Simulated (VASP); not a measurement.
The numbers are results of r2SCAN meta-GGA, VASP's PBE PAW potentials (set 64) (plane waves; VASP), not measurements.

A VASP calculation is set up with these files.

### KPOINTS_OPT
```
k-points along high-symmetry lines
8
Line-mode
Reciprocal
  0.000000   0.000000   0.000000 ! GAMMA
 -0.500000  -0.500000  -0.500000 ! T

 -0.500000  -0.500000  -0.500000 ! T
 -0.235705  -0.764295  -0.500000 ! H_2

  0.235705  -0.500000  -0.235705 ! H_0
  0.000000  -0.500000   0.000000 ! L

  0.000000  -0.500000   0.000000 ! L
  0.000000   0.000000   0.000000 ! GAMMA

  0.000000   0.000000   0.000000 ! GAMMA
  0.367853  -0.367853   0.000000 ! S_0

  0.000000  -0.632147  -0.367853 ! S_2
  0.000000  -0.500000  -0.500000 ! F

  0.000000  -0.500000  -0.500000 ! F
  0.000000   0.000000   0.000000 ! GAMMA
```

File KPOINTS:
```
Automatic mesh
0
Gamma
6 6 6
0 0 0
```

### INCAR
```
! general
SYSTEM  = LiTaO3
PREC    = Accurate
ENCUT   = 520   ! plane-wave cut-off (eV)
LREAL   = .FALSE.   ! projection in real space or not
LASPH   = .TRUE.

! electronic loop
EDIFF   = 1E-7
NELM    = 100
ALGO    = Normal
LMAXMIX = 6   ! l cut-off of mixed one-centre charges
LMIXTAU = .TRUE.

! smearing
ISMEAR  = -5   ! tetrahedra, Bloechl

! functional
METAGGA = R2SCAN

! ions
ISIF    = 2   ! forces and stress, cell fixed

! output
LWAVE   = .FALSE.
LCHARG  = .FALSE.
LORBIT  = 11
NEDOS   = 601

! other
LEFG    = .TRUE.
```

File POSCAR:
```
LiTaO3
1
    2.5689459811     1.4831820601     4.6043106272
   -2.5689459811     1.4831820601     4.6043106272
   -0.0000000000    -2.9663631195     4.6043106273
Li Ta O
2 2 6
Direct
  0.7168210763   0.7168210763   0.7168210763
  0.2168210763   0.2168210763   0.2168210763
  0.0007334302   0.0007334302   0.0007334302
  0.5007334302   0.5007334302   0.5007334302
  0.7753672060   0.3852177314   0.1336735562
  0.1336735562   0.7753672060   0.3852177314
  0.3852177314   0.1336735562   0.7753672060
  0.6336735562   0.8852177314   0.2753672060
  0.8852177314   0.2753672060   0.6336735562
  0.2753672060   0.6336735562   0.8852177314
```

POTCAR, in this order: Li_sv Ta_pv O (PBE.64 set). Program: vasp_std.

The run wrote:

### OUTCAR
```
 ion  position               nearest neighbor table
   1  0.717  0.717  0.717-   7 2.03   5 2.03   6 2.03   8 2.27   9 2.27  10 2.27   4 2.98   3 3.04
                             3 3.04   3 3.04
   2  0.217  0.217  0.217-   8 2.03   9 2.03  10 2.03   7 2.27   5 2.27   6 2.27   3 2.98   4 3.04
                             4 3.04   4 3.04
   3  0.001  0.001  0.001-  10 1.92   9 1.92   8 1.92   6 2.07   5 2.07   7 2.07   2 2.98   1 3.04
                             1 3.04   1 3.04
   4  0.501  0.501  0.501-   6 1.92   5 1.92   7 1.92  10 2.07   9 2.07   8 2.07   1 2.98   2 3.04
                             2 3.04   2 3.04
   5  0.775  0.385  0.134-   4 1.92   1 2.03   3 2.07   2 2.27
   6  0.134  0.775  0.385-   4 1.92   1 2.03   3 2.07   2 2.27
   7  0.385  0.134  0.775-   4 1.92   1 2.03   3 2.07   2 2.27
   8  0.634  0.885  0.275-   3 1.92   2 2.03   4 2.07   1 2.27
   9  0.885  0.275  0.634-   3 1.92   2 2.03   4 2.07   1 2.27
  10  0.275  0.634  0.885-   3 1.92   2 2.03   4 2.07   1 2.27
  LATTYP: Found a trigonal (rhomboedric) cell.
 ALAT       =     5.4771332674
 COS(alpha) =     0.5600195572
 Subroutine PRICEL returns:
 Original cell was already a primitive cell.
 Subroutine GETGRP returns: Found  6 space group operations
The static configuration has the point symmetry C_3 .
 The point group associated with its full space group is C_3v.
The dynamic configuration has the point symmetry C_3 .
 Subroutine INISYM returns: Found  6 space group operations
...
```

OSZICAR:
```
       N       E                     dE             d eps       ncg     rms          rms(c)
DAV:   1     0.528815389140E+03    0.52882E+03   -0.36002E+04  2432   0.182E+03
DAV:   2    -0.150914890805E+03   -0.67973E+03   -0.65797E+03  3024   0.496E+02
DAV:   3    -0.200191945274E+03   -0.49277E+02   -0.49035E+02  3280   0.131E+02
DAV:   4    -0.202828172327E+03   -0.26362E+01   -0.26327E+01  4132   0.241E+01
DAV:   5    -0.203048802908E+03   -0.22063E+00   -0.22061E+00  3282   0.400E+00    0.535E+01
DAV:   6    -0.171010543535E+03    0.32038E+02   -0.56335E+01  2842   0.487E+01    0.207E+01
DAV:   7    -0.166116408838E+03    0.48941E+01   -0.37802E+00  2914   0.127E+01    0.949E+00
DAV:   8    -0.174348975238E+03   -0.82326E+01   -0.23348E+00  2546   0.112E+01    0.200E+00
DAV:   9    -0.166786423925E+03    0.75626E+01   -0.11854E+00  2498   0.769E+00    0.367E-01
DAV:  10    -0.167310036043E+03   -0.52361E+00   -0.30497E-01  2772   0.367E+00    0.362E-01
DAV:  11    -0.167262600161E+03    0.47436E-01   -0.14265E-02  3072   0.937E-01    0.325E-01
DAV:  12    -0.167361463968E+03   -0.98864E-01   -0.48364E-02  2474   0.196E+00    0.156E-01
DAV:  13    -0.167368725190E+03   -0.72612E-02   -0.16637E-02  2468   0.908E-01    0.131E-01
DAV:  14    -0.167364327473E+03    0.43977E-02   -0.18185E-03  2684   0.369E-01    0.850E-02
DAV:  15    -0.167367157192E+03   -0.28297E-02   -0.99743E-04  2652   0.195E-01    0.333E-02
DAV:  16    -0.167370066804E+03   -0.29096E-02   -0.13126E-03  2450   0.323E-01    0.742E-03
DAV:  17    -0.167369953562E+03    0.11324E-03   -0.14029E-04  2456   0.105E-01    0.912E-03
DAV:  18    -0.167369966631E+03   -0.13069E-04   -0.54607E-06  2858   0.135E-02    0.601E-03
DAV:  19    -0.167370096072E+03   -0.12944E-03   -0.35940E-05  2444   0.538E-02    0.125E-03
DAV:  20    -0.167370098835E+03   -0.27637E-05   -0.12530E-06  2820   0.906E-03    0.105E-03
DAV:  21    -0.167370099819E+03   -0.98330E-06   -0.25927E-07  1570   0.430E-03    0.691E-04
DAV:  22    -0.167370099932E+03   -0.11347E-06   -0.95505E-08  1234   0.250E-03    0.310E-04
DAV:  23    -0.167370100059E+03   -0.12689E-06   -0.93934E-08  1228   0.254E-03    0.187E-04
DAV:  24    -0.167370100025E+03    0.33744E-07   -0.91021E-09  1216   0.769E-04
   1 F= -.16737010E+03 E0= -.16737010E+03  d E =0.000000E+00
       N       E                     dE             ncg
       N       E                     dE             ncg
```

OUTCAR:
```
------------------------ aborting loop because EDIFF is reached ----------------------------------------
  FORCE on cell =-STRESS in cart. coord.  units (eV):
  Direction    XX          YY          ZZ          XY          YZ          ZX
  --------------------------------------------------------------------------------------
  Total        0.0142351      0.0142351      0.0400773      0.0000000      0.0000000      0.0000000
  in kB        0.2166736      0.2166737      0.6100204      0.0000000      0.0000000      0.0000000
  external PRESSURE =       0.3477892 kB  Pullay stress =       0.0000000 kB
  volume of cell :      105.26
      direct lattice vectors                 reciprocal lattice vectors
     2.568945981  1.483182060  4.604310627     0.194632353  0.112371036  0.072395918
    -2.568945981  1.483182060  4.604310627    -0.194632353  0.112371036  0.072395918
     0.000000000 -2.966363119  4.604310627     0.000000000 -0.224742071  0.072395943
 POSITION                                       TOTAL-FORCE (eV/Angst)
 -----------------------------------------------------------------------------------
      0.00000      0.00000      9.90140         0.000000     -0.000000     -0.005876
      0.00000      0.00000      2.99493         0.000000     -0.000000     -0.005876
      0.00000      0.00000      0.01013         0.000000     -0.000000     -0.006150
      0.00000      0.00000      6.91660         0.000000     -0.000000     -0.006150
      1.00227      1.32483      5.95917         0.005074      0.003323      0.004009
     -1.64848      0.20558      5.95917        -0.005415      0.002733      0.004009
      0.64620     -1.53041      5.95917         0.000341     -0.006056      0.004009
     -0.64620      1.43595      8.26132        -0.000341     -0.006056      0.004009
      1.56667     -0.15835      8.26132        -0.005074      0.003323      0.004009
     -0.92047     -1.27760      8.26132         0.005415      0.002733      0.004009
 -----------------------------------------------------------------------------------
    total drift:                               -0.000000      0.000007     -0.018278
  FREE ENERGIE OF THE ION-ELECTRON SYSTEM (eV)
  ---------------------------------------------------
  free  energy   TOTEN  =      -167.3701000253 eV

  energy  without entropy=     -167.3701000253  energy(sigma->0) =     -167.37010003

 total charge

# of ion       s       p       d       tot
------------------------------------------
    1        2.012   0.016   0.000   2.028
    2        2.012   0.016   0.000   2.028
    3        0.372   6.359   2.059   8.790
    4        0.372   6.359   2.059   8.790
    5        1.569   3.560   0.000   5.129
    6        1.569   3.560   0.000   5.129
    7        1.569   3.560   0.000   5.129
    8        1.569   3.560   0.000   5.129
    9        1.569   3.560   0.000   5.129
   10        1.569   3.560   0.000   5.129
--------------------------------------------------
tot         14.182  34.108   4.118  52.407

 Electric field gradients after diagonalization (V/A^2)
 (convention: |V_zz| > |V_xx| > |V_yy|)
----------------------------------------------------------------------
 ion       V_xx      V_yy      V_zz     asymmetry (V_yy - V_xx)/ V_zz
----------------------------------------------------------------------
   1      -0.173    -0.173     0.345       0.000
   2      -0.173    -0.173     0.345       0.000
   3     -16.232   -16.229    32.461       0.000
   4     -16.232   -16.229    32.461       0.000
   5     -17.185    -3.079    20.264       0.696
   6     -17.184    -3.079    20.264       0.696
   7     -17.184    -3.079    20.264       0.696
   8     -17.184    -3.079    20.264       0.696
   9     -17.185    -3.079    20.264       0.696
  10     -17.184    -3.079    20.264       0.696
```
(Selected blocks of OUTCAR.)

OUTCAR:
```
 val. band max:        1.3715055924   @ k =   0.1667   0.1667   0.1667

 cond. band min:       5.6641106721   @ k =   0.0000   0.0000   0.0000


 Fermi energy:         1.4255832372

 k-point     1 :       0.0000    0.0000    0.0000
  band No.  band energies     occupation
      1     -42.5091      2.00000
      2     -42.5064      2.00000
      3     -33.4384      2.00000
      4     -33.4384      2.00000
      5     -33.4122      2.00000
      6     -33.3139      2.00000
      7     -33.3139      2.00000
      8     -33.2659      2.00000
      9     -17.0228      2.00000
     10     -16.1617      2.00000
     11     -16.1617      2.00000
     12     -15.1770      2.00000
     13     -15.0167      2.00000
     14     -15.0167      2.00000
     15      -3.4443      2.00000
     16      -3.4443      2.00000
     17      -3.3970      2.00000
     18      -2.9733      2.00000
     19      -2.9733      2.00000
     20      -2.6549      2.00000
     21      -1.0073      2.00000
     22      -1.0073      2.00000
     23      -0.8275      2.00000
     24       0.0272      2.00000
     25       0.5731      2.00000
     26       0.7106      2.00000
     27       0.7106      2.00000
     28       0.8687      2.00000
     29       0.8687      2.00000
     30       1.0203      2.00000
     31       1.3498      2.00000
     32       1.3498      2.00000
     33       5.6641      0.00000
     34       5.6641      0.00000
     35       5.9964      0.00000
     36       7.6426      0.00000
     37       7.6426      0.00000
     38       8.2653      0.00000

 k-point     2 :       0.1667   -0.0000    0.0000
  band No.  band energies     occupation
      1     -42.5090      2.00000
      2     -42.5066      2.00000
      3     -33.4313      2.00000
      4     -33.4304      2.00000
      5     -33.4021      2.00000
      6     -33.3232      2.00000
      7     -33.3225      2.00000
      8     -33.2756      2.00000
      9     -16.9043      2.00000
     10     -16.1006      2.00000
...
```

Unless said otherwise, spin-orbit coupling is left out, though it shifts the bands of the heavy elements here.

The structure comes from a computed database's LiTaO3 entry (R3c); how it stands against other phases isn't given here. It was relaxed first.
